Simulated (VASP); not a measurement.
VASP runs on Co (hcp) share one base input (PBE GGA, plane waves, VASP's PBE PAW potentials (set 64)) and change the settings named in each case.

INCAR:
```
! general
SYSTEM  = Co
PREC    = Accurate
ENCUT   = 400
LREAL   = .FALSE.
LASPH   = .TRUE.

! electronic loop
EDIFF   = 1E-6
NELM    = 100
ALGO    = Normal
LMAXMIX = 4

! smearing
ISMEAR  = 1
SIGMA   = 0.1

! functional
GGA     = PE

! spin
ISPIN   = 2
MAGMOM  = 2*1.8

! ions
ISIF    = 2

! output
LWAVE   = .FALSE.
LCHARG  = .FALSE.
LORBIT  = 10
```

File KPOINTS:
```
Automatic mesh
0
Gamma
15 15 8
0 0 0
```

File POSCAR:
```
Co
1.0
  1.2679730000  -2.1792760000   0.0000000000
  1.2679730000   2.1792760000   0.0000000000
  0.0000000000   0.0000000000   3.9993650000
Co
2
Direct
  0.3333330000   0.6666670000   0.2500000000
  0.6940680000   0.3607340000   0.7500000000
```

POTCAR, in this order: Co (PBE.64 set). Program: vasp_std.

```
change                             E(σ→0) (eV/atom)  pressure (GPa)  largest force (eV/Å)  moment (μB)  −TS (eV)
---------------------------------  ----------------  --------------  --------------------  -----------  --------
base run                                    -7.0288           -4.33                 0.171         3.26    0.0000
ISPIN = 1, the spin start removed           -6.7761          -15.31                 0.235            -   -0.0002
MAGMOM = 0 0                                -6.7761          -15.45                 0.235         0.00   -0.0002
MAGMOM = 0.36 0.36                          -7.0288           -4.32                 0.171         3.26    0.0000
MAGMOM = 3.8 3.8                            -7.0288           -4.40                 0.171         3.26    0.0000
MAGMOM = 1.8 -1.8                           -6.7890          -10.64                 0.214         0.00    0.0014
NUPDOWN = 0                                 -6.7761          -15.57                 0.235         0.00   -0.0002
NUPDOWN = 1                                     [?]             [?]                   [?]         1.00       [?]
NUPDOWN = 2                                     [?]             [?]                   [?]         2.00       [?]
NUPDOWN = 3                                 -7.0168           -6.30                 0.176         3.00    0.0000
```

**Question.** Fill in the missing entries.

**Answer.** 
- NUPDOWN = 1, E(σ→0) (eV/atom): -6.8084
- NUPDOWN = 1, pressure (GPa): -14.51
- NUPDOWN = 1, largest force (eV/Å): 0.193
- NUPDOWN = 1, −TS (eV): -0.0013
- NUPDOWN = 2, E(σ→0) (eV/atom): -6.8994
- NUPDOWN = 2, pressure (GPa): -11.53
- NUPDOWN = 2, largest force (eV/Å): 0.174
- NUPDOWN = 2, −TS (eV): -0.0029

Left out are runs that ran out of time, are held back, or changed the cell or the kind of run, fixed moments of cells without a moment, rows past the twelfth, gaps on odd meshes, pressures of charged cells and columns that move by less than the noise.

The compound is Co in the hcp structure. The cell was not relaxed at this level, it is distorted from the ideal structure. Moments and −TS are per cell of two atoms. ISPIN = 1, MAGMOM = 0 0 and NUPDOWN = 0 give the same non-magnetic state, so the differences between their pressures are numerical scatter.
